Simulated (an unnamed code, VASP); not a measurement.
## Ta2NO2: VASP beside the unnamed code

One calculation is typed for both programs; each brings its own data sets. How far apart do they land? The cell is taken from a series of runs on this material, whose earlier steps may have relaxed, scaled, displaced or heated it; both programs get it as it stands.

Method: plane waves, with VASP 6.6.1 beside it; PBEsol, in the unnamed code.

**1. The structure**

The cell holds 10 atoms: 2 N, 4 Ta and 4 O. Its edges and angles: a = 3.102 Å, b = 5.373 Å, c = 32.600 Å, α = 90.0°, β = 90.0°, γ = 90.0°. It derives from Ta2NO2. Vacuum lies along c.

Structure file:

```
N Ta O
1.0
     3.10197    0.00000    0.00000
     0.00000    5.37278    0.00000
     0.00000    0.00000   32.60000
N Ta O
2 4 4
Direct
  0.50000 0.51453 0.30729
  0.00000 0.98547 0.30621
  0.00000 0.32578 0.34152
  0.50000 0.84088 0.34458
  0.50000 0.17422 0.27197
  0.00000 0.65912 0.26892
  0.50000 0.16483 0.37694
  0.00000 0.66850 0.37535
  0.00000 0.33517 0.23656
  0.50000 0.83150 0.23815
```

**2. The unnamed code: single point, PBEsol, pair 1**

The unnamed code runs on its default PAW (the set named soft_2) files.

A single point takes one fixed geometry, so differences don't come from the geometry; what else differs is listed under the comparison.

The input, input.yaml:

```yaml
crystal:
  lattice:
    - [3.1019748692, 0.0, 0.0]
    - [0.0, 5.3727780773, 0.0]
    - [0.0, 0.0, 32.6]
  atoms:
    - { symbol: "N", position: [0.5, 0.5145267785, 0.3072870952] }
    - { symbol: "N", position: [0.0, -0.0145267785, 0.3062098374] }
    - { symbol: Ta, position: [0.0, 0.325783046, 0.3415230952] }
    - { symbol: Ta, position: [0.5, 0.8408836207, 0.3445765549] }
    - { symbol: Ta, position: [0.5, 0.174216954, 0.2719738374] }
    - { symbol: Ta, position: [1.0, 0.6591163793, 0.2689203776] }
    - { symbol: O, position: [0.5, 0.1648335285, 0.3769413015] }
    - { symbol: O, position: [1.0, 0.6684998048, 0.3753501027] }
    - { symbol: O, position: [0.0, 0.3351664715, 0.2365556311] }
    - { symbol: O, position: [0.5, 0.8315001952, 0.2381468298] }
  periodic: [true, true, false]
kpoints:
  mp_grid: { grid: [12, 8, 1] }
hamiltonian:
  xc: pbesol
scf:
  occupations: { method: methfessel_paxton, width: 0.15 }
output:
  forces: true
  stress: true
  eigenvalues: true
```

Started as:

```bash
dft run input.yaml --threads 8 --pin off --max-ram 14336MiB --backend cpu --events-out ev --progress --plain --runs-dir out
```

Numbers of over 12 decimals in the logs are rounded to 6 here.

Output:

```text
Engine: dft, aarch64-unknown-linux-gnu
Pseudopotentials: kind: paw
Pseudopotential: N, paw, valence charge 5, recommended cutoff 420 eV (normal), N.paw
Pseudopotential: Ta, paw, valence charge 13, recommended cutoff 420 eV (normal), Ta.paw
Pseudopotential: O, paw, valence charge 6, recommended cutoff 420 eV (normal), O.paw
Functional definition: PBEsol
  exchange = pbesol_x
  correlation = pbesol_c
Crystal: 10 atoms, lattice volume = 543.319 Å³
Basis set: ecut = 420 eV, 10647 PW (Γ), exchange–correlation on 48×72×450 points (8 copies of the dense FFT grid, shifted against one another)
Bands: 53, of which v1, the nominal top of the filled ones, is band 43 counted from 1 (42 counted from 0)
Symmetry: 4 space group operations
Space group: P21/m (ITA 11), of the structure as read, at distance tolerance 8.2e-5 Å
k-points: 35 of 96
Non-local potential: N, projectors of the file, l = 0: 2, l = 1: 2, l = 2: 1
Non-local potential: Ta, projectors of the file, l = 0: 3, l = 1: 2, l = 2: 2, l = 3: 1
Non-local potential: O, projectors of the file, l = 0: 2, l = 1: 2, l = 2: 1
PAW form: soft (Blöchl's): semilocal exchange-correlation on the pseudo side does not see the compensation charge
PAW frozen core: N, regenerated for the run's functional, and the local potential with it (the file was generated under x = pbe(κ = 0.804, μ = 0.219515), c = pbe(β = 0.066725))
PAW frozen core: Ta, regenerated for the run's functional, and the local potential with it (the file was generated under x = pbe(κ = 0.804, μ = 0.219515), c = pbe(β = 0.066725))
PAW frozen core: O, regenerated for the run's functional, and the local potential with it (the file was generated under x = pbe(κ = 0.804, μ = 0.219515), c = pbe(β = 0.066725))
PAW one-centre angular grid: N, 110 points (default); XC on 64 Gauss nodes
PAW one-centre angular grid: Ta, 590 points (default); XC on 64 Gauss nodes
PAW one-centre angular grid: O, 110 points (default); XC on 64 Gauss nodes
Initial density: superposition of atomic densities (neutral atoms: chi_scale 0, normalization atom), corrected by the library's trained network
Initial wavefunctions: pseudopotential atomic-orbital guess
Functional: x = pbesol(κ = 0.804, μ = 0.123457), c = pbesol(β = 0.046)
SCF iter   1: F=—  HF=-42235.524953 eV  |F-HF|=—  |Δ(HF+E_count)|=         —  Δρ=9.07e-3  dr2=7.42e-1  ethr=1.77e-3  ⟨swp⟩=13.1  Hψ=13453  notcnv=0
preconditioner: auto → LDOS  [metal: Δε(μ)=0.010 eV  Ē_g=10.463 eV  σ=0.150 eV  W_gap=0.06  n_scr=54 (ndim 8)  ℏωp=11.7 eV  f_vac=0.774  D(μ)=2.98/eV (n_scr^D=10)  β→1.0]
SCF iter   2: F=—  HF=-42235.449103 eV  |F-HF|=—  |Δ(HF+E_count)|=   7.59e-2  S|Δr|=    0.00e0  Δρ=5.89e-3  dr2=2.12e-1  ethr=8.63e-4  ⟨swp⟩=3.3  Hψ=3924  notcnv=0  defer=119
SCF iter   3: F=—  HF=-42235.416003 eV  |F-HF|=—  |Δ(HF+E_count)|=   3.31e-2  S|Δr|=    0.00e0  Δρ=7.75e-4  dr2=2.44e-3  ethr=2.47e-4  ⟨swp⟩=2.7  Hψ=3355  notcnv=0  defer=119
SCF iter   4: F=—  HF=-42235.415515 eV  |F-HF|=—  |Δ(HF+E_count)|=   4.88e-4  S|Δr|=    0.00e0  Δρ=2.96e-4  dr2=3.65e-4  ethr=2.84e-6  ⟨swp⟩=4.6  Hψ=5615  notcnv=0  defer=119
SCF iter   5: F=—  HF=-42235.415480 eV  |F-HF|=—  |Δ(HF+E_count)|=   3.49e-5  S|Δr|=    0.00e0  Δρ=7.44e-5  dr2=1.88e-5  ethr=4.24e-7  ⟨swp⟩=3.4  Hψ=3858  notcnv=0  defer=119
SCF iter   6: F=—  HF=-42235.415480 eV  |F-HF|=—  |Δ(HF+E_count)|=   1.11e-7  S|Δr|=    0.00e0  Δρ=1.10e-5  dr2=6.90e-7  ethr=2.19e-8  ⟨swp⟩=3.5  Hψ=4461  notcnv=0  defer=115
SCF iter   7: F=-42235.415481 eV  HF=-42235.415481 eV  |F-HF|=3.52e-7  |Δ(HF+E_count)|=   8.13e-7  S|Δr|=    0.00e0  Δρ=3.60e-6  dr2=6.76e-8  ethr=1.16e-10  ⟨swp⟩=25.9  Hψ=15815  notcnv=0
SCF 1 converged in 7 iterations: F = -42235.415481 eV  dr2 = 6.76e-8
  greatest PAW one-centre occupation: 1.000 electrons in one spin orbital (limit 2), on the Ta atom at site 4 (counted from 0), in its partial waves of l = 0
SCF converged after 7 iterations
Stability not checked: this state was not tested for a lower state beside it, because cold or Methfessel-Paxton smearing, or corrected tetrahedra, fill the levels in a way that the test cannot read (fill_not_monotonic; see scf.lower_state_search)
Free energy (F): -42235.415481 eV
Harris-Foulkes:  -42235.415481 eV  (|F-HF|=3.52e-7)
Internal energy: -42235.414125 eV  (E = F + TS)
E sigma→0 (E₀):  -42235.415142 eV
Entropy (-TS):   -0.001356 eV (-0.136 meV/atom)
Fermi energy:    -5.227259 eV
Step filling:    the computed levels leave a gap of 0.0428 eV = 0.3 smearing widths at the electron count; against every level under it full and every level over it empty, smearing changes F+E_penalty+E_count by -0.343 meV and its σ→0 estimate by -3.59e-3 meV
--- Per-component energies (eV) ---
  E_band       = -2328.942008
  E_kinetic    = 2435.115816
  E_local      = -257931.247786  (includes V_loc(G=0)·N_el)
  E_nonlocal   = 353.552866
  E_hartree    = 127401.560582
  E_xc         = -1281.953087
  E_vxc        = -1345.767187  (∫ρ·V_xc dr)
  E_paw        = -33945.840121  (= ΣΔE_a)
  E_vpaw       = -643.701450  (= ΣTr[D̂ρ^β])
  E_aug_tail   = 0.010620  (compensation charges beyond the density's cutoff)
  E_ewald      = 120732.335050
  E_core_change = 1.051935  (= ΣΔE_core)
  E_smearing   = -0.001356  (= −TS)
  E_closure    = -0.000000  (closes the sum)
  Σ components = -42235.415481   (vs F -42235.415481, Δ=0.00e0)
--- Forces (eV/Å), atoms counted from 1 ---
  atom   1  N      0.00000000    -0.04152809     0.02243684
  atom   2  N      0.00000000     0.04152809    -0.02243684
  atom   3  Ta     0.00000000     0.20131817     0.11122523
  atom   4  Ta     0.00000000     0.22817181     0.27264946
  atom   5  Ta     0.00000000    -0.20131817    -0.11122523
  atom   6  Ta     0.00000000    -0.22817181    -0.27264946
  atom   7  O      0.00000000    -0.00128197    -0.06898795
  atom   8  O      0.00000000    -0.01878699    -0.04267711
  atom   9  O      0.00000000     0.00128197     0.06898795
  atom  10  O      0.00000000     0.01878699     0.04267711
  max |Σ_I F_I| component: 5.55e-17 eV/Å
--- 2D stress c σ (N/m, compression-positive) ---
       -0.513510       0.000000       0.000000
        0.000000       0.903327       0.000000
        0.000000       0.000000       0.000000
  P = ½ c Tr σ = 0.1949 N/m
--- Band table (eV; the first three rows and the last of 35) ---
  k-point 0: bands = [... 39 lower, -9.1137, -7.5839, -6.5232, -6.4880, -5.6178, -4.0430, -3.8608, -3.8333, ... 6 higher]
  k-point 1: bands = [... 39 lower, -9.2004, -7.5739, -6.4782, -6.3191, -5.6315, -4.0201, -3.8249, -3.7566, ... 6 higher]
  k-point 2: bands = [... 39 lower, -9.0194, -7.5269, -6.5852, -5.9222, -5.4932, -3.9814, -3.8678, -3.8549, ... 6 higher]
  k-point 34: bands = [... 39 lower, -9.4921, -7.5803, -7.5803, -4.1656, -4.1656, -3.3830, -3.3830, -3.2295, ... 6 higher]
```

Run time: 12 s. Hardware: 8 threads of Arm Neoverse V1, shared host; peak memory 2.1 GiB.

**3. VASP: single point, PBEsol, pair 1**

The same cell, functional, mesh and smearing now go to VASP, with its own data sets.

Lines of VASP's logs that name or quote its potential files are left out.

The input, INCAR:

```
SYSTEM = Ta2NO2
PREC = Accurate
ENCUT = 520
EDIFF = 1E-06
NELM = 120
ISMEAR = 1
SIGMA = 0.15
LREAL = .FALSE.
ALGO = Normal
GGA = PS
NBANDS = 49
LASPH = .TRUE.
LORBIT = 11
LWAVE = .FALSE.
LCHARG = .FALSE.
ISIF = 2
LDIPOL = .TRUE.
IDIPOL = 3
DIPOL = 0.5 0.5 0.307
LVHAR = .TRUE.
GGA_COMPAT = .FALSE.
NELMDL = -8
KPAR = 2
```

The input, POSCAR:

```
Ta2NO2
1.0
    3.1019748692      0.0000000000      0.0000000000
    0.0000000000      5.3727780773      0.0000000000
    0.0000000000      0.0000000000     32.6000000000
N Ta O
2 4 4
Direct
    0.5000000000      0.5145267785      0.3072870952
    0.0000000000      0.9854732215      0.3062098374
    0.0000000000      0.3257830460      0.3415230952
    0.5000000000      0.8408836207      0.3445765550
    0.5000000000      0.1742169540      0.2719738374
    0.0000000000      0.6591163793      0.2689203777
    0.5000000000      0.1648335285      0.3769413015
    0.0000000000      0.6684998048      0.3753501028
    0.0000000000      0.3351664715      0.2365556311
    0.5000000000      0.8315001952      0.2381468299
```

The input, KPOINTS:

```
Automatic mesh
0
Gamma
12 8 1
0 0 0
```

PAW data sets: N, Ta_pv and O (PBE family, release 64).

Started as:

```bash
mpirun -np 2 vasp_std
```

Output:

```text
[banner, memory and clock lines left out]
running    2 mpi-ranks, on    1 nodes
 distrk:  each k-point on    1 cores,    2 groups
 distr:  one band on    1 cores,    1 groups

 POSCAR found type information on POSCAR N TaO
 POSCAR found :  3 types and      10 ions
|                                                                             |
|               ----> ADVICE to this user running VASP <----                  |
|                                                                             |
|     You enforced a specific xc type in the INCAR file but a different       |
|     [... a line on the potential file left out ...]
|     I HOPE YOU KNOW WHAT YOU ARE DOING!                                     |
|                                                                             |

 LDA part: xc-table for (Slater+PW92), standard interpolation
 POSCAR, INCAR and KPOINTS ok, starting setup
 FFT: planning ... GRIDC
 FFT: planning ... GRID_SOFT
 FFT: planning ... GRID
 WAVECAR not read
 entering main loop
       N       E                     dE             d eps       ncg     rms          rms(c)
DAV:   1     0.730244997095E+03    0.73024E+03   -0.38860E+04  4262   0.129E+03
DAV:   2    -0.280724827828E+02   -0.75832E+03   -0.74155E+03  4697   0.327E+02
DAV:   3    -0.118528670924E+03   -0.90456E+02   -0.89187E+02  4055   0.113E+02
DAV:   4    -0.121911705657E+03   -0.33830E+01   -0.33507E+01  4516   0.230E+01
DAV:   5    -0.121985253189E+03   -0.73548E-01   -0.73240E-01  4324   0.316E+00
DAV:   6    -0.121987744157E+03   -0.24910E-02   -0.24873E-02  4524   0.578E-01
DAV:   7    -0.121987845978E+03   -0.10182E-03   -0.10172E-03  4324   0.102E-01
DAV:   8    -0.121987851411E+03   -0.54335E-05   -0.54304E-05  4020   0.221E-02    0.546E+01
DAV:   9    -0.108061943264E+03    0.13926E+02   -0.79635E+01  4114   0.431E+01    0.244E+01
DAV:  10    -0.107623600403E+03    0.43834E+00   -0.76310E+00  4140   0.140E+01    0.112E+01
DAV:  11    -0.107416533972E+03    0.20707E+00   -0.11625E+00  4491   0.774E+00    0.918E-01
DAV:  12    -0.107405695002E+03    0.10839E-01   -0.17184E-01  4284   0.263E+00    0.554E-01
DAV:  13    -0.107400284456E+03    0.54105E-02   -0.26502E-02  4428   0.117E+00    0.267E-01
DAV:  14    -0.107399016403E+03    0.12681E-02   -0.92692E-03  4468   0.529E-01    0.206E-01
[...]
DAV:  22    -0.107399677794E+03   -0.63573E-04   -0.90280E-07  2668   0.438E-03    0.228E-03
DAV:  23    -0.107399760870E+03   -0.83077E-04   -0.28444E-06  3014   0.435E-03    0.922E-04
DAV:  24    -0.107399770912E+03   -0.10041E-04   -0.17681E-07  2313   0.214E-03    0.518E-04
DAV:  25    -0.107399782896E+03   -0.11985E-04   -0.36142E-07  2436   0.152E-03    0.373E-04
DAV:  26    -0.107399788436E+03   -0.55403E-05   -0.17298E-07  2296   0.115E-03    0.179E-04
DAV:  27    -0.107399790833E+03   -0.23967E-05   -0.10953E-07  2275   0.696E-04    0.142E-04
DAV:  28    -0.107399792183E+03   -0.13501E-05   -0.66879E-08  2284   0.591E-04    0.103E-04
DAV:  29    -0.107399792820E+03   -0.63651E-06   -0.39269E-08  2275   0.411E-04
   1 F= -.10739979E+03 E0= -.10739933E+03  d E =-.137500E-02
```

Parts of OUTCAR (step 3):

```text
ion  position               nearest neighbor table
   1  0.500  0.515  0.307-   4 2.13   6 2.14   6 2.14   5 2.16   3 2.16   3 2.16
   2  0.000  0.985  0.306-   6 2.13   4 2.14   4 2.14   3 2.16   5 2.16   5 2.16
   3  0.000  0.326  0.342-   7 2.12   7 2.12   8 2.15   2 2.16   1 2.16   1 2.16   5 2.87   5 2.87
                             6 2.97   4 3.03   4 3.03   4 3.17   4 3.17
   4  0.500  0.841  0.345-   7 2.04   8 2.07   8 2.07   1 2.13   2 2.14   2 2.14   5 2.97   3 3.03
                             3 3.03   6 3.07   6 3.07   3 3.17   3 3.17
   5  0.500  0.174  0.272-   9 2.12   9 2.12  10 2.15   1 2.16   2 2.16   2 2.16   3 2.87   3 2.87
                             4 2.97   6 3.03   6 3.03   6 3.17   6 3.17
   6  0.000  0.659  0.269-   9 2.04  10 2.07  10 2.07   2 2.13   1 2.14   1 2.14   3 2.97   5 3.03
                             5 3.03   4 3.07   4 3.07   5 3.17   5 3.17
   7  0.500  0.165  0.377-   4 2.04   3 2.12   3 2.12
   8  0.000  0.668  0.375-   4 2.07   4 2.07   3 2.15
   9  0.000  0.335  0.237-   6 2.04   5 2.12   5 2.12
  10  0.500  0.832  0.238-   6 2.07   6 2.07   5 2.15

  LATTYP: Found a simple orthorhombic cell.
 ALAT       =     3.1019748692
 B/A-ratio  =     1.7320508076
 C/A-ratio  =    10.5094339492

 Subroutine GETGRP returns: Found  4 space group operations
 (whereof  2 operations were pure point group operations)

The static configuration has the point symmetry C_1h.
 The point group associated with its full space group is C_2h.

 Found     35 irreducible k-points:

   k-points           NKPTS =     35   k-points in BZ     NKDIM =     35   number of bands    NBANDS=     49

   dimension x,y,z NGX =    24 NGY =   40 NGZ =  250
   dimension x,y,z NGXF=    48 NGYF=   80 NGZF=  500

   ENCUT  =  520.0 eV  38.22 Ry    6.18 a.u.   5.77  9.99 60.61*2*pi/ulx,y,z

   NELECT =      78.0000    total number of electrons

 k-points in reciprocal lattice and weights: Automatic mesh
   0.00000000  0.00000000  0.00000000       0.010
   0.08333333  0.00000000  0.00000000       0.021
   0.16666667  0.00000000  0.00000000       0.021
   0.25000000  0.00000000  0.00000000       0.021
   0.33333333  0.00000000  0.00000000       0.021
   0.41666667  0.00000000  0.00000000       0.021
   0.50000000  0.00000000  0.00000000       0.010
   0.00000000  0.12500000  0.00000000       0.021
   0.08333333  0.12500000  0.00000000       0.042
[...]
0.41666667  0.50000000  0.00000000       0.021
   0.50000000  0.50000000  0.00000000       0.010

 dipolmoment           0.000000      0.000000      0.000003 electrons x Angstroem

 average (electrostatic) potential at core
       1 -73.6287       2 -73.6287       3 -46.5333       4 -47.0751       5 -46.5333
       6 -47.0751       7 -79.3847       8 -79.3249       9 -79.3847      10 -79.3249

 E-fermi :  -2.7725

 k-point     1 :       0.0000    0.0000    0.0000
  band No.  band energies     occupation
    ...
     36      -6.6472      2.00000
     37      -5.1204      2.00000
     38      -4.0797      2.00000
     39      -4.0443      2.00000
     40      -3.1652      2.00135
     41      -1.5911     -0.00000
     42      -1.4166     -0.00000
     43      -1.3886     -0.00000
     44      -0.8986     -0.00000
     45      -0.8593     -0.00000
    ...

 k-point     2 :       0.0833    0.0000    0.0000
  band No.  band energies     occupation
    ...
     36      -6.6899      2.00000
     37      -4.8916      2.00000
     38      -3.9309      2.00000
     39      -3.9288      2.00000
     40      -3.1418      2.00274
     41      -1.5319     -0.00000
     42      -1.3309     -0.00000
     43      -1.3141     -0.00000
     44      -1.1235     -0.00000
     45      -1.0209     -0.00000
    ...

 k-point     3 :       0.1667    0.0000    0.0000
  band No.  band energies     occupation
    ...
     35      -7.0872      2.00000
     36      -6.5063      2.00000
     37      -4.3787      2.00000
     38      -3.9796      2.00000
     39      -3.7023      2.00000
     40      -2.7134      0.38710
     41      -1.7081     -0.00000
     42      -1.6534     -0.00000
     43      -1.1427     -0.00000
     44      -1.0989     -0.00000
    ...

  Total        0.2327604      1.7335958      0.8640341      0.0000000      0.9461371      0.0000000
  in kB        0.6863805      5.1121507      2.5479252      0.0000000      2.7900364      0.0000000
  external PRESSURE =       2.7821521 kB  Pullay stress =       0.0000000 kB

  energy-cutoff  :      520.00
  volume of cell :      543.32
      direct lattice vectors                 reciprocal lattice vectors
     3.101974869  0.000000000  0.000000000     0.322375275  0.000000000  0.000000000
     0.000000000  5.372778077  0.000000000     0.000000000  0.186123452  0.000000000
     0.000000000  0.000000000 32.600000000     0.000000000  0.000000000  0.030674847

 POSITION                                       TOTAL-FORCE (eV/Angst)
 -----------------------------------------------------------------------------------
      1.55099      2.76444     10.01756         0.000000     -0.046118      0.027253
      0.00000      5.29473      9.98244         0.000000      0.046118     -0.027253
      0.00000      1.75036     11.13365         0.000000      0.208887      0.126037
      1.55099      4.51788     11.23320         0.000000      0.219928      0.272770
      1.55099      0.93603      8.86635         0.000000     -0.208887     -0.126037
      0.00000      3.54129      8.76680         0.000000     -0.219928     -0.272770
      1.55099      0.88561     12.28829         0.000000      0.019244     -0.002348
      0.00000      3.59170     12.23641         0.000000     -0.034116      0.013814
      0.00000      1.80078      7.71171         0.000000     -0.019244      0.002348
      1.55099      4.46747      7.76359         0.000000      0.034116     -0.013814
 -----------------------------------------------------------------------------------
    total drift:                                0.000000     -0.000005      0.000115

  FREE ENERGIE OF THE ION-ELECTRON SYSTEM (eV)
  ---------------------------------------------------
  free  energy   TOTEN  =      -107.3997928197 eV

  energy  without entropy=     -107.3984178220  energy(sigma->0) =     -107.39933449

 vacuum level on the upper side and lower side of the slab         2.492         2.492

 total charge
# of ion       s       p       d       tot
------------------------------------------
    1        1.236   2.566   0.000   3.802
    2        1.236   2.566   0.000   3.802
    3        0.288   6.246   2.436   8.969
    4        0.309   6.284   2.347   8.940
    5        0.288   6.246   2.436   8.969
    6        0.309   6.284   2.347   8.940
    7        1.564   3.444   0.000   5.009
    8        1.561   3.458   0.000   5.019
    9        1.564   3.444   0.000   5.009
   10        1.561   3.458   0.000   5.019
--------------------------------------------------
tot          9.915  43.998   9.565  63.478

[... 3 further parts left out ...]
```

The run ends at a pressure of 0.28 GPa, with forces up to 0.35 eV/Å.

**4. Differences**

Known differences besides the potentials themselves: the unnamed code cuts the interaction across the vacuum, VASP repeats the sheet with a dipole correction (LDIPOL); the data sets hold 86 valence electrons in the unnamed code (on its default PAW (the set named soft_2) files) and 78 in VASP; the cutoff is 420 eV in the unnamed code and 520 eV in VASP; the unnamed code makes its cores anew for this functional, VASP keeps those of its PBE data sets. Total energies have different zeros and are not compared.

Forces (eV/Å; atoms numbered as in POSCAR):

| atom | unnamed code x, y, z | VASP x, y, z |
| --- | --- | --- |
| N1 | 0.000, -0.042, 0.022 | 0.000, -0.046, 0.027 |
| N2 | 0.000, 0.042, -0.022 | 0.000, 0.046, -0.027 |
| Ta3 | 0.000, 0.201, 0.111 | 0.000, 0.209, 0.126 |
| Ta4 | 0.000, 0.228, 0.273 | 0.000, 0.220, 0.273 |
| Ta5 | 0.000, -0.201, -0.111 | 0.000, -0.209, -0.126 |
| Ta6 | 0.000, -0.228, -0.273 | 0.000, -0.220, -0.273 |
| O7 | 0.000, -0.001, -0.069 | 0.000, 0.019, -0.002 |
| O8 | 0.000, -0.019, -0.043 | 0.000, -0.034, 0.014 |
| O9 | 0.000, 0.001, 0.069 | 0.000, -0.019, 0.002 |
| O10 | 0.000, 0.019, 0.043 | 0.000, 0.034, -0.014 |

The forces differ by 24 meV/Å r.m.s., which is 21.5 % of the r.m.s. force of 0.112 eV/Å (both taken over all components). Where the cell holds vacuum, a pressure given here is an average over it and none of the material.

(Continued in part 2 of 2.)

[Lines on the potential files, build, host, timing and source positions are cut from VASP's logs without a mark.]

[Logs are printed without paths, hosts, clocks, repeated set-up lines and the standing remarks that a program may print on its own settings, such as how far it seeks lower states.]

[Hosts, paths, dates, database ids (printed as entryN), source tags and the programs' standing remarks are cut or masked in the printed files.]

[VASP runs that did not converge can be left out without a line of their own.]
